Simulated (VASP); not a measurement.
# A VASP study of SiC (Moissanite) (PBE + D3(BJ)): structure first, properties next, part 2 of 4

Wanted: the relaxed cell of SiC (Moissanite) and its properties. The start is a cell from a database of measured crystal structures.

VASP 6.6.1; PBE with D3(BJ); plane waves and PAW (Si, C).

So far, gap on the k-mesh (eV): step 2 (full relaxation (PBE + D3(BJ))) 2.42. The relaxed cell has a = 3.070, c = 5.038 Å (conventional setting).

## 3. Density, ELF and potential (PBE + D3(BJ))

The relaxed cell gets a fresh self-consistent run, on a basis set for its own volume, to fix the density and to check the remaining stress.

INCAR

```
SYSTEM = SiC
PREC = Accurate
ENCUT = 520
EDIFF = 1E-06
NELM = 100
ISMEAR = 0
SIGMA = 0.05
LREAL = .FALSE.
ALGO = Normal
GGA = PE
IVDW = 12
NBANDS = 14
LORBIT = 11
LWAVE = .FALSE.
LCHARG = .TRUE.
ISIF = 2
LELF = .TRUE.
LVHAR = .TRUE.
```

POSCAR

```
SiC
1.0
    3.0698443161      0.0000000000      0.0000000000
   -1.5349221581      2.6585631634      0.0000000000
    0.0000000000      0.0000000000      5.0377842446
Si C
2 2
Direct
    0.3333333333      0.6666666667      0.0046024370
    0.6666666667      0.3333333333      0.5046024370
    0.3333333333      0.6666666667      0.3803975630
    0.6666666667      0.3333333333      0.8803975630
```

KPOINTS

```
Automatic mesh
0
Gamma
10 10 5
0 0 0
```

The projector-augmented-wave data sets are Si and C (PBE family, release 64).

Run with:

```console
$ mpirun -np 4 vasp_std
```

The program printed:

```text
[banner, memory and clock lines left out]
running    4 mpi-ranks, on    1 nodes
 distrk:  each k-point on    4 cores,    1 groups
 distr:  one band on    1 cores,    4 groups

 POSCAR found type information on POSCAR SiC
 POSCAR found :  2 types and       4 ions
 LDA part: xc-table for (Slater+PW92), standard interpolation
|                                                                             |
|           W    W    AA    RRRRR   N    N  II  N    N   GGGG   !!!           |
|           W    W   A  A   R    R  NN   N  II  NN   N  G    G  !!!           |
|           W    W  A    A  R    R  N N  N  II  N N  N  G       !!!           |
|           W WW W  AAAAAA  RRRRR   N  N N  II  N  N N  G  GGG   !            |
|           WW  WW  A    A  R   R   N   NN  II  N   NN  G    G                |
|           W    W  A    A  R    R  N    N  II  N    N   GGGG   !!!           |
|                                                                             |
|     The number of bands has been changed from the values supplied in        |
|     The orbitals not found in the WAVECAR file will be initialized with     |
|     random numbers, which is usually adequate. For correlated               |
|     calculations, however, you should redo the groundstate calculation.     |
|     I found NBANDS = 14. Now, NBANDS = 16.                                  |
|                                                                             |

 POSCAR, INCAR and KPOINTS ok, starting setup
 FFT: planning ... GRIDC
 FFT: planning ... GRID_SOFT
 FFT: planning ... GRID
 WAVECAR not read
 entering main loop
       N       E                     dE             d eps       ncg     rms          rms(c)
DAV:   1     0.250782089941E+02    0.25078E+02   -0.70332E+03  1344   0.887E+02
DAV:   2    -0.313687741434E+02   -0.56447E+02   -0.51904E+02  1856   0.158E+02
DAV:   3    -0.338387666665E+02   -0.24700E+01   -0.24602E+01  1800   0.303E+01
DAV:   4    -0.338571853638E+02   -0.18419E-01   -0.18416E-01  1592   0.319E+00
DAV:   5    -0.338573617334E+02   -0.17637E-03   -0.17636E-03  1784   0.298E-01    0.126E+01
DAV:   6    -0.301889476827E+02    0.36684E+01   -0.65402E+00  1696   0.157E+01    0.568E+00
DAV:   7    -0.301149930832E+02    0.73955E-01   -0.11338E+00  1920   0.621E+00    0.250E+00
DAV:   8    -0.300981680336E+02    0.16825E-01   -0.47612E-02  1528   0.139E+00    0.634E-01
DAV:   9    -0.300965547891E+02    0.16132E-02   -0.76174E-03  1816   0.593E-01    0.122E-01
DAV:  10    -0.300968656379E+02   -0.31085E-03   -0.10208E-03  1648   0.184E-01    0.572E-02
DAV:  11    -0.300968913320E+02   -0.25694E-04   -0.94000E-05  1592   0.690E-02    0.136E-02
DAV:  12    -0.300968924026E+02   -0.10706E-05   -0.65411E-06  1784   0.162E-02    0.401E-03
DAV:  13    -0.300968929200E+02   -0.51746E-06   -0.43666E-07  1120   0.448E-03
   1 F= -.31307290E+02 E0= -.31307290E+02  d E =-.631716E-11
```

Run time: 7.4 s. Hardware: 4 MPI ranks of Intel Xeon Platinum 8175M at 2.50GHz (Skylake/Cascade Lake), shared host; peak memory 0.51 GiB.

Parts of OUTCAR (step 3):

```text
  LATTYP: Found a hexagonal cell.
 ALAT       =     3.0698443161
 C/A-ratio  =     1.6410552868

 Found     42 irreducible k-points:

   k-points           NKPTS =     42   k-points in BZ     NKDIM =     42   number of bands    NBANDS=     16

   ENCUT  =  520.0 eV  38.22 Ry    6.18 a.u.   5.71  5.71  9.37*2*pi/ulx,y,z

   NELECT =      16.0000    total number of electrons

 E-fermi :   8.5333

 k-point     1 :       0.0000    0.0000    0.0000
  band No.  band energies     occupation
    ...
      4       7.0088      2.00000
      5       7.0088      2.00000
      6       8.2156      2.00000
      7       8.3290      2.00000
      8       8.3290      2.00000
      9      13.1823      0.00000
     10      14.6029      0.00000
     11      15.0295      0.00000
     12      15.0295      0.00000
     13      16.1261      0.00000
    ...

 k-point     2 :       0.1000    0.0000    0.0000
  band No.  band energies     occupation
    ...
      4       6.0621      2.00000
      5       6.7138      2.00000
      6       7.6839      2.00000
      7       8.0988      2.00000
      8       8.2312      2.00000
      9      13.6397      0.00000
     10      14.6033      0.00000
     11      15.1334      0.00000
     12      15.3824      0.00000
     13      16.2731      0.00000
    ...

 Edisp (eV)   -1.21040

  Total       0.00111     0.00111    -0.00063    -0.00000     0.00000     0.00000
  in kB       0.04335     0.04335    -0.02474    -0.00000     0.00000     0.00000
  external pressure =        0.02 kB  Pullay stress =        0.00 kB

  energy-cutoff  :      520.00
  volume of cell :       41.12
      direct lattice vectors                 reciprocal lattice vectors
     3.069844316  0.000000000  0.000000000     0.325749418  0.188071514  0.000000000
    -1.534922158  2.658563163  0.000000000     0.000000000  0.376143029  0.000000000
     0.000000000  0.000000000  5.037784245     0.000000000  0.000000000  0.198499966

 POSITION                                       TOTAL-FORCE (eV/Angst)
 -----------------------------------------------------------------------------------
     -0.00000      1.77238      0.02319        -0.000000     -0.000000      0.000067
      1.53492      0.88619      2.54208        -0.000000      0.000000      0.000067
     -0.00000      1.77238      1.91636        -0.000000      0.000000     -0.000067
      1.53492      0.88619      4.43525         0.000000     -0.000000     -0.000067
 -----------------------------------------------------------------------------------
    total drift:                               -0.000000     -0.000000     -0.000285

  FREE ENERGIE OF THE ION-ELECTRON SYSTEM (eV)
  ---------------------------------------------------
  free  energy   TOTEN  =       -31.3072896214 eV

  energy  without entropy=      -31.3072896214  energy(sigma->0) =      -31.30728962

 total charge
# of ion       s       p       d       tot
------------------------------------------
    1        0.709   0.972   0.000   1.681
    2        0.709   0.972   0.000   1.681
    3        0.838   1.717   0.000   2.555
    4        0.838   1.717   0.000   2.555
--------------------------------------------------
tot          3.095   5.378   0.000   8.473

[... 3 parts as in an earlier step ...]

[... 7 further parts left out ...]
```

Numbers from this step:

```yaml
scf_cycles: 13
bands: 16
fermi_energy: 8.533 eV
pressure: 0.002065 GPa
```

Valence electrons inside each PAW sphere by angular momentum. Sphere charges, by row:

```
atom  s (e)  p (e)  d (e)  tot (e)
 Si1  0.709  0.972      0    1.681
 Si2  0.709  0.972      0    1.681
  C3  0.838  1.717      0    2.555
  C4  0.838  1.717      0    2.555
```

ELF in the ac plane at fractional y = 0.333, with atoms of Si and C within 0.2 Å of it. It is the smooth field of the valence electrons, not physical close to the nuclei.

Ten even steps from '_' (0.01) to '@' (0.93):
```
%%**====++%%@@@@%%##++==**%%@@@@
%%**====**%%@@@@%%++....--##%%@@
%%**==--++##%%%%##--____..**%%%%
##++--::==**##%%##==..__::**%%%%
++--::..--++######**++++**######
==::......==**##%%%%%%%%%%%%##**
--..____..::++##%%@@@@@@@@@@##++
::..______::==**%%@@@@@@@@@@##++
::..____....--++##@@@@@@@@%%**==
::::....::::--==++**%%%%##++==--
====------====--::::----::::--==
****++++******==::..______..==**
%%####**######**==..______--**##
%%%%######%%%%##++::____..==##%%
%%%%######%%%%%%**--....::++##%%
%%##########%%##**==::..--++##%%
##********####**++==::::--++**##
++**********++++==--::::::--==++
==++++++++====--::........::::--
--==++++==--::....________....::
::--======--::..____________....
::--------::::......______......
::::::::::::::::::::::::::::::::
==--::::--====++++++++++++++++++
**==--::==**##########**########
%%**==--++##%%%%%%########%%%%%%
```
Columns run along a (3.1 Å), rows up along c (5.0 Å). Atoms in or near the plane, at fractional coordinates: Si at (0.67, 0.50), C at (0.67, 0.88).

Valence density in the ac plane at fractional y = 0.333, with atoms of Si and C within 0.2 Å of it. It is the smooth field of the valence electrons, not physical close to the nuclei.

Ten even steps from '_' (-0.1 e/Å³) to '@' (1.8 e/Å³):
```
--::::::::--==++**%%%%%%%%##++==
--::::::::--==**%%@@@@@@@@%%**==
--::::::::--==**%%@@%%%%@@@@**==
::::....::::--++##@@@@@@@@%%**==
::........::--==**%%@@@@@@##++--
::..........::--++**%%%%##++==::
............::::==++****++==--::
............::::--==++++==--::::
..............::----======--::::
............::::::--------::::::
::........::::::::::....::::::::
::::::::::::::::::..____....::::
--::::::::------::..______::::--
----------------::..____..::----
------------------::....::::----
------------------::::::::::----
::----------::::::::::::::::::::
::::::::::::::::::........::::::
::::::::::::::..................
....::::::......................
................................
................................
................................
::::....::::::::::::::::::::::::
::::::::::::::------====------::
--::::::::::--==++++******++==--
```
Columns run along a (3.1 Å), rows up along c (5.0 Å). Atoms in or near the plane, at fractional coordinates: Si at (0.67, 0.50), C at (0.67, 0.88).

Electrostatic potential energy in the ac plane at fractional y = 0.333, with atoms of Si and C within 0.2 Å of it. With pseudopotentials it is smooth inside the atoms' cores, unlike the true potential.

Ten even steps from '_' (-82 eV) to '@' (2 eV):
```
@@%%%%%%%%@@@@@@%%++======##@@@@
@@@@%%%%@@@@@@%%**==++**==++%%@@
@@@@@@@@@@@@@@%%++==%%@@++==##@@
@@@@@@@@@@@@@@%%++==**##====%%@@
@@@@@@@@@@@@@@@@##++======**@@@@
@@@@@@@@@@@@@@@@@@##****##%%@@@@
@@@@@@@@@@@@@@@@@@@@%%%%@@@@@@@@
@@@@@@@@@@@@@@@@@@%%%%%%%%@@@@@@
@@@@@@@@@@@@@@@@%%########%%@@@@
@@@@@@@@@@@@@@%%**==----==**%%@@
@@@@@@@@@@@@%%##==..____..--**%%
@@@@@@@@@@@@%%**::________..++%%
@@@@@@@@@@@@%%**::________..==##
@@@@@@@@@@@@%%**--________::++%%
@@@@@@@@@@@@@@##++::____..==##%%
@@@@@@@@@@@@@@%%##++====++**%%@@
@@@@@@@@@@@@@@@@%%%%####%%%%@@@@
@@@@@@@@@@@@@@@@@@@@%%%%@@@@@@@@
@@@@@@@@@@@@@@@@@@@@@@@@@@@@@@@@
@@@@@@@@@@@@@@@@@@@@@@@@@@@@@@@@
@@@@@@@@@@@@@@@@@@@@@@@@@@@@@@@@
@@@@@@@@@@@@@@@@@@@@@@@@@@@@@@@@
@@@@@@@@@@@@@@@@@@@@@@@@@@@@@@@@
@@%%%%%%%%@@@@@@@@@@@@@@@@@@@@@@
@@%%%%%%%%%%@@@@@@@@@@@@@@@@@@@@
@@%%%%%%%%%%@@@@@@%%####%%@@@@@@
```
Columns run along a (3.1 Å; values clipped at the 3rd and 97th percentile), rows up along c (5.0 Å). Atoms in or near the plane, at fractional coordinates: Si at (0.67, 0.50), C at (0.67, 0.88).

In this run the pressure is 0.00 GPa, small enough to go on; single stress components reach 0.00 GPa.

## 4. Bands along the symmetry lines (PBE + D3(BJ))

Levels along the symmetry lines show where the bands peak and cross; KPOINTS_OPT computes them in the converged potential.

INCAR

```
SYSTEM = SiC
PREC = Accurate
ENCUT = 520
EDIFF = 1E-06
NELM = 100
ISMEAR = 0
SIGMA = 0.05
LREAL = .FALSE.
ALGO = Normal
GGA = PE
IVDW = 12
NBANDS = 22
LORBIT = 11
LWAVE = .FALSE.
LCHARG = .FALSE.
KPAR = 4
```

POSCAR is that of step 3.

KPOINTS is that of step 3.

KPOINTS_OPT

```
Line mode
16
Line-mode
Reciprocal
  0.00000000   0.00000000   0.00000000 GAMMA
  0.50000000   0.00000000   0.00000000 M

  0.50000000   0.00000000   0.00000000 M
  0.33333333   0.33333333   0.00000000 K

  0.33333333   0.33333333   0.00000000 K
  0.00000000   0.00000000   0.00000000 GAMMA

  0.00000000   0.00000000   0.00000000 GAMMA
  0.00000000   0.00000000   0.50000000 A

  0.00000000   0.00000000   0.50000000 A
  0.50000000   0.00000000   0.50000000 L

  0.50000000   0.00000000   0.50000000 L
  0.33333333   0.33333333   0.50000000 H

  0.33333333   0.33333333   0.50000000 H
  0.00000000   0.00000000   0.50000000 A

  0.50000000   0.00000000   0.50000000 L
  0.50000000   0.00000000   0.00000000 M

  0.33333333   0.33333333   0.00000000 K
  0.33333333   0.33333333   0.50000000 H
```

Run with:

```console
$ mpirun -np 4 vasp_std
```

The program printed:

```text
[... set-up lines as in an earlier step ...]
 entering main loop
       N       E                     dE             d eps       ncg     rms          rms(c)
DAV:   1     0.211425070132E+02    0.21143E+02   -0.66813E+03  1848   0.649E+02
DAV:   2    -0.318941197344E+02   -0.53037E+02   -0.49821E+02  2336   0.135E+02
DAV:   3    -0.338475048345E+02   -0.19534E+01   -0.19367E+01  2306   0.215E+01
DAV:   4    -0.338573055587E+02   -0.98007E-02   -0.97991E-02  2190   0.188E+00
DAV:   5    -0.338573635976E+02   -0.58039E-04   -0.58038E-04  2330   0.139E-01    0.126E+01
DAV:   6    -0.301930109503E+02    0.36644E+01   -0.39546E+00  2118   0.114E+01    0.558E+00
DAV:   7    -0.301139640585E+02    0.79047E-01   -0.91910E-01  2352   0.469E+00    0.252E+00
DAV:   8    -0.300973571677E+02    0.16607E-01   -0.28830E-02  2124   0.942E-01    0.597E-01
DAV:   9    -0.300965608701E+02    0.79630E-03   -0.42136E-03  2336   0.378E-01    0.115E-01
DAV:  10    -0.300968721619E+02   -0.31129E-03   -0.85908E-04  2086   0.133E-01    0.541E-02
DAV:  11    -0.300968918989E+02   -0.19737E-04   -0.40132E-05  2304   0.369E-02    0.193E-02
DAV:  12    -0.300968924462E+02   -0.54731E-06   -0.72409E-06  2274   0.134E-02
   1 F= -.31307289E+02 E0= -.31307289E+02  d E =-.729863E-17
 Start KPOINTS_OPT (optional k-point list driver)
k-point batch [1-42\144]
       N       E                     dE             ncg
DAV:   1     0.359558813387E+04   -0.17950E+05     1848
DAV:   2     0.154668232986E+04   -0.20489E+04     2414
DAV:   3     0.147111905872E+04   -0.75563E+02     2280
DAV:   4     0.147075021654E+04   -0.36884E+00     2138
DAV:   5     0.147074803623E+04   -0.21803E-02     2290
DAV:   6     0.147074801727E+04   -0.18955E-04     2178
DAV:   7     0.147074801711E+04   -0.16831E-06     1960
[...]
k-point batch [127-144\144]
       N       E                     dE             ncg
DAV:   1     0.138346117156E+05   -0.11278E+05      792
DAV:   2     0.129900297375E+05   -0.84458E+03      996
DAV:   3     0.129623348603E+05   -0.27695E+02     1002
DAV:   4     0.129622045580E+05   -0.13030E+00      966
DAV:   5     0.129622038294E+05   -0.72856E-03      972
DAV:   6     0.129622038236E+05   -0.58737E-05      982
DAV:   7     0.129622038235E+05   -0.48076E-07      828
```

Elapsed: 17 s, on 4 MPI ranks; peak memory 0.77 GiB.

From OUTCAR (step 4):

```text
 Found     42 irreducible k-points:

   k-points           NKPTS =     42   k-points in BZ     NKDIM =     42   number of bands    NBANDS=     22

   NELECT =      16.0000    total number of electrons

 E-fermi :   8.6046

 k-point     1 :       0.0000    0.0000    0.0000
  band No.  band energies     occupation
    ...
      4       7.0089      2.00000
      5       7.0089      2.00000
      6       8.2157      2.00000
      7       8.3291      2.00000
      8       8.3291      2.00000
      9      13.1821      0.00000
     10      14.6027      0.00000
     11      15.0293      0.00000
     12      15.0293      0.00000
     13      16.1259      0.00000
    ...

 k-point     2 :       0.1000    0.0000    0.0000
  band No.  band energies     occupation
    ...
      4       6.0622      2.00000
      5       6.7138      2.00000
      6       7.6840      2.00000
      7       8.0989      2.00000
      8       8.2313      2.00000
      9      13.6395      0.00000
     10      14.6030      0.00000
     11      15.1333      0.00000
     12      15.3822      0.00000
     13      16.2729      0.00000
    ...

 Edisp (eV)   -1.21040

  Total       0.00007     0.00007    -0.00123    -0.00000     0.00000     0.00000
  in kB       0.00285     0.00285    -0.04808    -0.00000     0.00000     0.00000
  external pressure =       -0.01 kB  Pullay stress =        0.00 kB

 POSITION                                       TOTAL-FORCE (eV/Angst)
 -----------------------------------------------------------------------------------
     -0.00000      1.77238      0.02319        -0.000000     -0.000000      0.000237
      1.53492      0.88619      2.54208        -0.000000      0.000000      0.000237
     -0.00000      1.77238      1.91636        -0.000000     -0.000000     -0.000237
      1.53492      0.88619      4.43525         0.000000     -0.000000     -0.000237
 -----------------------------------------------------------------------------------
    total drift:                               -0.000000     -0.000000     -0.000491

  FREE ENERGIE OF THE ION-ELECTRON SYSTEM (eV)
  ---------------------------------------------------
  free  energy   TOTEN  =       -31.3072891476 eV

  energy  without entropy=      -31.3072891476  energy(sigma->0) =      -31.30728915

[... 9 parts as in an earlier step ...]

[... 5 further parts left out ...]
```

Numbers from this step:

```
SCF cycles                        : 12
bands                             : 22
Fermi energy                      : 8.605 eV
pressure                          : -0.001413 GPa
least gap on mesh and path        : 2.263 eV
least direct gap on mesh and path : 3.982 eV
conduction bottom at k            : 0.3333, 0.3333, 0
```

The electronic bands at the labelled points (eV, zero at the valence-band top; v1 is the highest filled band, c1 the lowest empty one):

```
          point     v4     v3     v2     v1    c1    c2    c3    c4
              Γ  -1.32  -0.11   0.00   0.00  4.85  6.27  6.70  6.70
0.53 of the way  -3.25  -2.63  -1.16  -0.67  3.92  5.63  7.34  7.66
              M  -5.45  -3.33  -3.30  -1.20  2.79  4.23  6.93  7.15
0.53 of the way  -5.46  -4.73  -3.40  -2.68  3.09  5.42  7.80  8.69
              K  -6.26  -4.06  -4.06  -3.85  2.26  8.19  8.88  8.88
0.47 of the way  -4.44  -3.07  -1.64  -1.42  4.81  5.91  7.12  7.27
              Γ  -1.32  -0.11   0.00   0.00  4.85  6.27  6.70  6.70
0.47 of the way  -1.17  -1.17  -0.20  -0.20  5.10  6.80  6.80  7.13
              A  -0.71  -0.71  -0.71  -0.71  5.95  5.95  7.38  7.38
0.53 of the way  -2.96  -2.96  -1.80  -1.80  4.36  4.36  7.22  7.22
              L  -2.45  -2.45  -2.34  -2.34  3.30  3.30  5.28  5.28
0.53 of the way  -4.41  -4.41  -1.90  -1.90  4.37  4.37  6.46  6.46
              H  -5.67  -5.67  -1.74  -1.74  5.10  5.10  6.03  6.03
0.47 of the way  -3.18  -3.18  -2.52  -2.52  5.12  5.12  7.54  7.54
              A  -0.71  -0.71  -0.71  -0.71  5.95  5.95  7.38  7.38
      jump to L  -2.45  -2.45  -2.34  -2.34  3.30  3.30  5.28  5.28
0.47 of the way  -4.02  -3.07  -2.27  -1.68  3.15  3.21  6.56  6.86
              M  -5.45  -3.33  -3.30  -1.20  2.79  4.23  6.93  7.15
      jump to K  -6.26  -4.06  -4.06  -3.85  2.26  8.19  8.88  8.88
0.53 of the way  -6.45  -4.61  -2.71  -2.71  3.64  6.44  6.44  7.79
              H  -5.67  -5.67  -1.74  -1.74  5.10  5.10  6.03  6.03
```

Of the projections kept (Si, C), the largest for each band there, as a share of the weight inside these atoms' spheres; weight between the spheres isn't counted:

```
point       v4      v3      v2      v1       c1       c2       c3       c4
    Γ   C 0.72  C 0.88  C 0.91  C 0.91  Si 0.59   C 0.67  Si 1.00  Si 1.00
    M  Si 0.51  C 0.58  C 0.58  C 0.72  Si 0.81   C 0.81  Si 0.50  Si 0.91
    K  Si 0.57  C 0.56  C 0.56  C 0.61  Si 0.76   C 1.00   C 0.80   C 0.80
    Γ   C 0.72  C 0.88  C 0.91  C 0.91  Si 0.59   C 0.67  Si 1.00  Si 1.00
    A   C 0.79  C 0.79  C 0.79  C 0.79  Si 0.65  Si 0.65  Si 0.93  Si 0.93
    L   C 0.63  C 0.63  C 0.67  C 0.67  Si 0.59  Si 0.59  Si 0.84  Si 0.84
```

The path lowers the gap by 0.16 eV against the mesh alone, so a band edge lies off the mesh.

The path shows an indirect gap of 2.26 eV (valence top at Γ, conduction bottom at K). The least direct gap is 3.98 eV.

(Part 2 of 4 ends here.)

[Lines on the potential files, build, host, timing and source positions are cut from VASP's logs without a mark.]

[Logs are printed without paths, hosts, clocks, repeated set-up lines and the standing remarks that a program may print on its own settings, such as how far it seeks lower states.]

[Hosts, paths, dates, database ids (printed as entryN), source tags and the programs' standing remarks are cut or masked in the printed files.]

[A measured line is paired with the nearest computed mode of its activity, which favours agreement.]

[In band tables of VASP the shares of atoms and orbitals are scaled to a sum of 1 inside the atoms' spheres.]
